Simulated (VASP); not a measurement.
Method: PBE GGA, VASP's PBE PAW potentials (set 64) (plane waves; VASP 6.6.1).

The input files of a VASP run:

**POSCAR**
```
HgTe
1
    0.0000000000     3.2946000000     3.2946000000
    3.2946000000     0.0000000000     3.2946000000
    3.2946000000     3.2946000000     0.0000000000
Hg Te
1 1
Direct
  0.0000000000   0.0000000000   0.0000000000
  0.2500000000   0.2500000000   0.2500000000
```

### INCAR
```
# general
SYSTEM  = HgTe
PREC    = Accurate
ENCUT   = 400   # plane-wave cut-off (eV)
LREAL   = .FALSE.
LASPH   = .TRUE.   # aspherical one-centre terms

# electronic loop
EDIFF   = 1E-3   # SCF stop (eV)
NELM    = 100   # most electronic steps
ALGO    = Normal   # blocked Davidson
LMAXMIX = 6   # l cut-off of mixed one-centre charges

# smearing
ISMEAR  = 0
SIGMA   = 0.05

# functional
GGA     = PE   # PBE

# ions
ISIF    = 2

# output
LWAVE   = .FALSE.
LCHARG  = .FALSE.
```

KPOINTS:
```
Automatic mesh
0
Gamma
6 6 6
0 0 0
```

POTCAR, in this order: Hg Te (PBE.64 set). Program: vasp_std.

What VASP printed:

**OSZICAR**
```
       N       E                     dE             d eps       ncg     rms          rms(c)
DAV:   1     0.935518592302E+02    0.93552E+02   -0.70987E+03   416   0.957E+02
DAV:   2     0.116051885614E-01   -0.93540E+02   -0.87479E+02   471   0.241E+02
DAV:   3    -0.380160971438E+01   -0.38132E+01   -0.38021E+01   496   0.513E+01
DAV:   4    -0.383912559480E+01   -0.37516E-01   -0.37505E-01   594   0.471E+00
DAV:   5    -0.383922015347E+01   -0.94559E-04   -0.94558E-04   455   0.227E-01    0.701E+00
DAV:   6    -0.363994968509E+01    0.19927E+00   -0.48899E-01   471   0.995E+00    0.562E+00
DAV:   7    -0.363390531105E+01    0.60444E-02   -0.10457E-01   466   0.250E+00    0.214E+00
DAV:   8    -0.363332859505E+01    0.57672E-03   -0.10390E-02   431   0.135E+00    0.562E-01
DAV:   9    -0.363336956091E+01   -0.40966E-04   -0.79109E-04   278   0.358E-01
   1 F= -.36333696E+01 E0= -.36331910E+01  d E =-.357089E-03
```

OUTCAR:
```
------------------------ aborting loop because EDIFF is reached ----------------------------------------
  FORCE on cell =-STRESS in cart. coord.  units (eV):
  Direction    XX          YY          ZZ          XY          YZ          ZX
  --------------------------------------------------------------------------------------
  Total        0.5341244      0.5341244      0.5341244     -0.0000000     -0.0000000     -0.0000000
  in kB       11.9650609     11.9650609     11.9650609     -0.0000000     -0.0000000     -0.0000000
  external PRESSURE =      11.9650609 kB  Pullay stress =       0.0000000 kB
  volume of cell :       71.52
      direct lattice vectors                 reciprocal lattice vectors
     0.000000000  3.294600000  3.294600000    -0.151763492  0.151763492  0.151763492
     3.294600000  0.000000000  3.294600000     0.151763492 -0.151763492  0.151763492
     3.294600000  3.294600000  0.000000000     0.151763492  0.151763492 -0.151763492
 POSITION                                       TOTAL-FORCE (eV/Angst)
 -----------------------------------------------------------------------------------
      0.00000      0.00000      0.00000         0.000000      0.000000     -0.000000
      1.64730      1.64730      1.64730        -0.000000     -0.000000      0.000000
 -----------------------------------------------------------------------------------
    total drift:                                0.000000      0.000000      0.000000
  FREE ENERGIE OF THE ION-ELECTRON SYSTEM (eV)
  ---------------------------------------------------
  free  energy   TOTEN  =        -3.6333695609 eV

  energy  without entropy=       -3.6330124722  energy(sigma->0) =       -3.63319102
```
(Selected blocks of OUTCAR.)

OUTCAR:
```
 val. band max:        2.5115570832   @ k =   0.0000   0.0000   0.0000

 cond. band min:       3.2085842554   @ k =   0.5000   0.0000   0.0000


 Fermi energy:         2.5267853917

 k-point     1 :       0.0000    0.0000    0.0000
  band No.  band energies     occupation
      1      -9.0775      2.00000
      2      -4.5328      2.00000
      3      -4.5328      2.00000
      4      -4.5328      2.00000
      5      -4.0713      2.00000
      6      -4.0713      2.00000
      7       1.6432      2.00000
      8       2.5116      1.33334
      9       2.5116      1.33333
     10       2.5116      1.33333
     11       6.8350      0.00000
     12       6.8350      0.00000
     13       6.8350      0.00000

 k-point     2 :       0.1667    0.0000    0.0000
  band No.  band energies     occupation
      1      -8.9599      2.00000
      2      -4.5013      2.00000
      3      -4.5013      2.00000
      4      -4.4753      2.00000
      5      -4.0735      2.00000
      6      -4.0735      2.00000
      7       0.1963      2.00000
      8       2.2566      2.00000
      9       2.2566      2.00000
     10       3.2517      0.00000
     11       6.8351      0.00000
     12       7.1781      0.00000
     13       7.1781      0.00000

 k-point     3 :       0.3333    0.0000    0.0000
  band No.  band energies     occupation
      1      -8.7086      2.00000
      2      -4.4463      2.00000
      3      -4.4463      2.00000
      4      -4.2041      2.00000
      5      -4.0655      2.00000
      6      -4.0655      2.00000
      7      -1.5973      2.00000
      8       1.8248      2.00000
      9       1.8248      2.00000
     10       3.2975      0.00000
     11       7.5562      0.00000
     12       7.5562      0.00000
     13       8.2427      0.00000

 k-point     4 :       0.5000    0.0000    0.0000
  band No.  band energies     occupation
      1      -8.5744      2.00000
      2      -4.4247      2.00000
      3      -4.4247      2.00000
...
```

Unless said otherwise, spin-orbit coupling is left out, though it shifts the bands of the heavy elements here.

The compound is HgTe in the zinc blende structure. The cell was not relaxed at this level. The printed valence and conduction band edges don't bound a true gap: the threefold level at Γ is only partly filled, so HgTe has no gap in this run. The run is one of a series of settings (EDIFF = 1E-3 against the base run), some of them coarse on purpose.
